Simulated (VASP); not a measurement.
These are r2SCAN meta-GGA, VASP's PBE PAW potentials (set 64) (plane waves; VASP 6.6.1) values and carry that method's errors.

The input files of a VASP run:

**INCAR**
```
SYSTEM  =  MnSnI3
PREC  =  Accurate; ENCUT  =  400; LREAL  =  .FALSE.
LASPH  =  .TRUE.
EDIFF  =  1E-6; NELM  =  100; ALGO  =  Normal
LMAXMIX  =  4; LMIXTAU  =  .TRUE.
ISMEAR  =  1; SIGMA  =  0.1
METAGGA  =  R2SCAN
MAGMOM  =  4*0.0 5.0
ISPIN  =  2
IBRION  =  2; NSW  =  60; ISIF  =  3
EDIFFG  =  -0.02
LWAVE  =  .FALSE.; LCHARG  =  .FALSE.; LORBIT  =  10
```

**KPOINTS**
```
Automatic mesh
0
Gamma
5 5 5
0 0 0
```

File POSCAR:
```
MnSnI3
1.0
  6.1311914492   0.0000000000   0.0000000000
  0.0000000000   6.1311914492   0.0000000000
  0.0000000000   0.0000000000   6.1311914492
Sn I Mn
1 3 1
Cartesian
  3.0655957246   3.0655957246   3.0655957246
  0.0000000000   3.0655957246   3.0655957246
  3.0655957246   0.0000000000   3.0655957246
  3.0655957246   3.0655957246   0.0000000000
  0.0000000000   0.0000000000   0.0000000000
```

POTCAR, in this order: Sn_d I Mn_pv (PBE.64 set). Program: vasp_std.

The resulting files:

File OUTCAR:
```
 ion  position               nearest neighbor table
   1  0.500  0.500  0.500-   2 3.07   3 3.07   4 3.07   4 3.07   3 3.07   2 3.07
   2  0.000  0.500  0.500-   1 3.07   1 3.07
   3  0.500  0.000  0.500-   1 3.07   1 3.07
   4  0.500  0.500  0.000-   1 3.07   1 3.07
   5  0.000  0.000  0.000-
  LATTYP: Found a simple cubic cell.
 ALAT       =     6.1311914492
 Subroutine PRICEL returns:
 Original cell was already a primitive cell.
 Subroutine GETGRP returns: Found 48 space group operations
The static configuration has the point symmetry O_h .
The dynamic configuration has the point symmetry O_h .
The overall configuration has the point symmetry O_h .
 Subroutine INISYM returns: Found 48 space group operations
 Subroutine IBZKPT returns following result:
 Found     10 irreducible k-points:

 Following reciprocal coordinates:
            Coordinates               Weight
  0.000000  0.000000  0.000000      1.000000
  0.200000  0.000000  0.000000      6.000000
  0.400000  0.000000  0.000000      6.000000
  0.200000  0.200000  0.000000     12.000000
  0.400000  0.200000  0.000000     24.000000
  0.400000  0.400000  0.000000     12.000000
  0.200000  0.200000  0.200000      8.000000
  0.400000  0.200000  0.200000     24.000000
  0.400000  0.400000  0.200000     24.000000
  0.400000  0.400000  0.400000      8.000000
   k-points           NKPTS =     10   k-points in BZ     NKDIM =     10   number of bands    NBANDS=     31
   number of dos      NEDOS =    301   number of ions     NIONS =      5
   total plane-waves  NPLWV =  64000
   dimension x,y,z NGX =    40 NGY =   40 NGZ =   40
   dimension x,y,z NGXF=    80 NGYF=   80 NGZF=   80
   ions per type =               1   3   1
   PREC   = accura    normal or accurate (medium, high low for compatibility)
   ISTART =      0    job   : 0-new  1-cont  2-samecut
   ICHARG =      2    charge: 1-file 2-atom 10-const
   ISPIN  =      2    spin polarized calculation?
...
```

**OSZICAR**
```
       N       E                     dE             d eps       ncg     rms          rms(c)
DAV:   1     0.268175974838E+03    0.26818E+03   -0.19591E+04  1528   0.121E+03
DAV:   2    -0.756328044928E+02   -0.34381E+03   -0.32756E+03  1385   0.324E+02
DAV:   3    -0.120578545916E+03   -0.44946E+02   -0.43903E+02  1516   0.117E+02
DAV:   4    -0.122512106685E+03   -0.19336E+01   -0.19286E+01  1488   0.259E+01
DAV:   5    -0.122578249047E+03   -0.66142E-01   -0.66118E-01  1861   0.517E+00    0.795E+00
DAV:   6    -0.117388159664E+03    0.51901E+01   -0.83018E+00  1484   0.220E+01    0.806E+00
DAV:   7    -0.113624968328E+03    0.37632E+01   -0.13965E+00  1345   0.782E+00    0.582E+00
DAV:   8    -0.113673239731E+03   -0.48271E-01   -0.87052E-01  1338   0.564E+00    0.251E+00
DAV:   9    -0.112683168289E+03    0.99007E+00   -0.97408E-01  1275   0.654E+00    0.234E+00
DAV:  10    -0.113252653040E+03   -0.56948E+00   -0.36654E-01  1254   0.352E+00    0.392E-01
DAV:  11    -0.113263958591E+03   -0.11306E-01   -0.98173E-02  1310   0.184E+00    0.291E-01
DAV:  12    -0.113281039311E+03   -0.17081E-01   -0.19473E-02  1303   0.823E-01    0.216E-01
DAV:  13    -0.113295179202E+03   -0.14140E-01   -0.12790E-02  1268   0.608E-01    0.930E-02
DAV:  14    -0.113297093232E+03   -0.19140E-02   -0.13678E-03  1471   0.197E-01    0.568E-02
DAV:  15    -0.113297601375E+03   -0.50814E-03   -0.42503E-04  1282   0.126E-01    0.293E-02
DAV:  16    -0.113297931336E+03   -0.32996E-03   -0.18671E-04  1406   0.737E-02    0.119E-02
DAV:  17    -0.113297970787E+03   -0.39451E-04   -0.19567E-05  1369   0.249E-02    0.548E-03
DAV:  18    -0.113297967761E+03    0.30258E-05   -0.15231E-06  1191   0.756E-03    0.267E-03
DAV:  19    -0.113297992680E+03   -0.24919E-04   -0.15709E-06  1036   0.725E-03    0.116E-03
DAV:  20    -0.113298000964E+03   -0.82833E-05   -0.12788E-07   959   0.202E-03    0.404E-04
DAV:  21    -0.113298000709E+03    0.25488E-06   -0.56024E-08   809   0.149E-03
   1 F= -.11329800E+03 E0= -.11329813E+03  d E =-.113298E+03  mag=     6.0022
       N       E                     dE             d eps       ncg     rms          rms(c)
DAV:   1    -0.113337147465E+03   -0.39147E-01   -0.84386E-01  1390   0.845E+00    0.170E+00
DAV:   2    -0.113296983151E+03    0.40164E-01   -0.82942E-02  1285   0.251E+00    0.114E+00
DAV:   3    -0.113302387525E+03   -0.54044E-02   -0.16098E-02  1256   0.897E-01    0.344E-01
DAV:   4    -0.113300743877E+03    0.16436E-02   -0.30904E-03  1604   0.421E-01    0.225E-01
DAV:   5    -0.113299993654E+03    0.75022E-03   -0.15705E-03  1335   0.260E-01    0.890E-02
DAV:   6    -0.113300194652E+03   -0.20100E-03   -0.30913E-04  1310   0.117E-01    0.605E-02
DAV:   7    -0.113300084387E+03    0.11027E-03   -0.56797E-05  1381   0.447E-02    0.132E-02
DAV:   8    -0.113300150232E+03   -0.65845E-04   -0.87437E-06  1142   0.183E-02    0.572E-03
DAV:   9    -0.113300148186E+03    0.20458E-05   -0.11060E-06  1059   0.715E-03    0.203E-03
DAV:  10    -0.113300152409E+03   -0.42236E-05   -0.57867E-07   907   0.479E-03    0.638E-04
DAV:  11    -0.113300154617E+03   -0.22077E-05   -0.81681E-08   816   0.209E-03    0.398E-04
DAV:  12    -0.113300153747E+03    0.86954E-06   -0.24224E-08   697   0.104E-03
   2 F= -.11330015E+03 E0= -.11330028E+03  d E =-.215304E-02  mag=     6.0022
       N       E                     dE             d eps       ncg     rms          rms(c)
DAV:   1    -0.113305045282E+03   -0.48907E-02   -0.10720E-01  1411   0.304E+00    0.606E-01
DAV:   2    -0.113299732832E+03    0.53124E-02   -0.99355E-03  1344   0.873E-01    0.409E-01
DAV:   3    -0.113300793283E+03   -0.10605E-02   -0.17204E-03  1284   0.299E-01    0.123E-01
DAV:   4    -0.113300571796E+03    0.22149E-03   -0.38328E-04  1588   0.148E-01    0.799E-02
DAV:   5    -0.113300334834E+03    0.23696E-03   -0.20274E-04  1350   0.929E-02    0.304E-02
DAV:   6    -0.113300403362E+03   -0.68528E-04   -0.38716E-05  1282   0.405E-02    0.216E-02
DAV:   7    -0.113300368982E+03    0.34381E-04   -0.63796E-06  1092   0.153E-02    0.478E-03
DAV:   8    -0.113300382289E+03   -0.13307E-04   -0.98757E-07   961   0.638E-03    0.201E-03
DAV:   9    -0.113300383116E+03   -0.82747E-06   -0.13767E-07   767   0.260E-03
   3 F= -.11330038E+03 E0= -.11330051E+03  d E =-.238241E-02  mag=     6.0023
```

OUTCAR:
```
------------------------ aborting loop because EDIFF is reached ----------------------------------------
  FORCE on cell =-STRESS in cart. coord.  units (eV):
  Direction    XX          YY          ZZ          XY          YZ          ZX
  --------------------------------------------------------------------------------------
  Total       -0.0185970     -0.0185970     -0.0185970     -0.0000000      0.0000000      0.0000000
  in kB       -0.1309712     -0.1309712     -0.1309712     -0.0000000      0.0000000      0.0000000
  external PRESSURE =      -0.1309712 kB  Pullay stress =       0.0000000 kB
  volume of cell :      227.50
      direct lattice vectors                 reciprocal lattice vectors
     6.104623217  0.000000000 -0.000000000     0.163810274 -0.000000000 -0.000000000
     0.000000000  6.104623217  0.000000000    -0.000000000  0.163810274 -0.000000000
     0.000000000  0.000000000  6.104623217     0.000000000 -0.000000000  0.163810274
 POSITION                                       TOTAL-FORCE (eV/Angst)
 -----------------------------------------------------------------------------------
      3.05231      3.05231      3.05231         0.000000     -0.000000      0.000000
      0.00000      3.05231      3.05231        -0.000000      0.000000      0.000000
      3.05231      0.00000      3.05231        -0.000000      0.000000      0.000000
      3.05231      3.05231      0.00000        -0.000000      0.000000      0.000000
      0.00000      0.00000      0.00000        -0.000000     -0.000000      0.000000
 -----------------------------------------------------------------------------------
    total drift:                               -0.000000      0.000000     -0.000000
  FREE ENERGIE OF THE ION-ELECTRON SYSTEM (eV)
  ---------------------------------------------------
  free  energy   TOTEN  =      -113.3003831161 eV

  energy  without entropy=     -113.3007633989  energy(sigma->0) =     -113.30050988

 total charge

# of ion       s       p       d       tot
------------------------------------------
    1        1.373   0.700   9.997  12.069
    2        1.513   2.813   0.015   4.341
    3        1.513   2.813   0.015   4.341
    4        1.513   2.813   0.015   4.341
    5        0.376   5.990   4.699  11.065
--------------------------------------------------
tot          6.287  15.129  14.741  36.157

 magnetization (x)

# of ion       s       p       d       tot
------------------------------------------
    1        0.002  -0.000   0.000   0.002
    2        0.002   0.026   0.000   0.029
    3        0.002   0.026   0.000   0.029
    4        0.002   0.026   0.000   0.029
    5        0.358   0.004   4.661   5.023
--------------------------------------------------
tot          0.368   0.082   4.662   5.112

 reached required accuracy - stopping structural energy minimisation
```
(Selected blocks of OUTCAR.)

CONTCAR:
```
MnSnI3
   1.00000000000000
     6.1046232168560390    0.0000000000000000   -0.0000000000000000
     0.0000000000000000    6.1046232168560390    0.0000000000000000
     0.0000000000000000    0.0000000000000000    6.1046232168560390
  Sn              I               Mn
     1     3     1
Direct
     0.5000000000000000    0.5000000000000000    0.5000000000000000
     0.0000000000000000    0.5000000000000000    0.5000000000000000
     0.5000000000000000    0.0000000000000000    0.5000000000000000
     0.5000000000000000    0.5000000000000000    0.0000000000000000
     0.0000000000000000    0.0000000000000000    0.0000000000000000
```

### OUTCAR
```
 val. band max:        2.3101726440   @ k =   0.4000   0.4000   0.4000

 cond. band min:       2.9933519155   @ k =   0.0000   0.0000   0.0000


 Fermi energy:         2.3873267222

 spin component 1

 k-point     1 :       0.0000    0.0000    0.0000
  band No.  band energies     occupation
      1     -53.2491      1.00000
      2     -53.2491      1.00000
      3     -53.2491      1.00000
      4     -19.7525      1.00000
      5     -19.7525      1.00000
      6     -19.7158      1.00000
      7     -19.7158      1.00000
      8     -19.7158      1.00000
      9     -11.0688      1.00000
     10     -10.1834      1.00000
     11     -10.1834      1.00000
     12      -3.4981      1.00000
     13      -3.4981      1.00000
     14      -3.4917      1.00000
     15      -3.4917      1.00000
     16      -3.4917      1.00000
     17      -3.1830      1.00000
     18      -2.2383      1.00000
     19      -2.2383      1.00000
     20      -2.2383      1.00000
     21      -0.0455      1.00000
     22       0.3820      1.00000
     23       0.3820      1.00000
     24       0.3820      1.00000
     25       0.4051      1.00000
     26       0.4051      1.00000
     27       0.4051      1.00000
     28       5.8127      0.00000
     29       5.8127      0.00000
     30       5.8127      0.00000
     31       7.2293      0.00000

 k-point     2 :       0.2000    0.0000    0.0000
  band No.  band energies     occupation
      1     -53.2491      1.00000
      2     -53.2491      1.00000
      3     -53.2491      1.00000
      4     -19.7525      1.00000
      5     -19.7516      1.00000
      6     -19.7159      1.00000
      7     -19.7159      1.00000
      8     -19.7158      1.00000
      9     -11.0056      1.00000
     10     -10.2607      1.00000
     11     -10.1821      1.00000
     12      -3.7994      1.00000
     13      -3.5007      1.00000
     14      -3.4966      1.00000
     15      -3.4958      1.00000
...
```

The moments were started parallel, and other spin orders were not tried in this run. Unless said otherwise, spin-orbit coupling is left out, though it shifts the bands of the heavy elements here. The 5 5 5 mesh misses the zone corner R (0.5, 0.5, 0.5), towards which the valence band rises, so the gap between the printed band edges is too wide.

The cell is best read as a hypothetical compound. It follows an entry (Pm-3m) of the Crystallography Open Database that lists Mn on the large A site of a cubic tin iodide perovskite, where an organic cation would be expected. Mn is then formally Mn+, which fits the total moment of 6 μB, and not the usual Mn2+. This run relaxes it. Symmetry was kept, so distortions that lower it aren't found. The start is the result of an earlier pass.
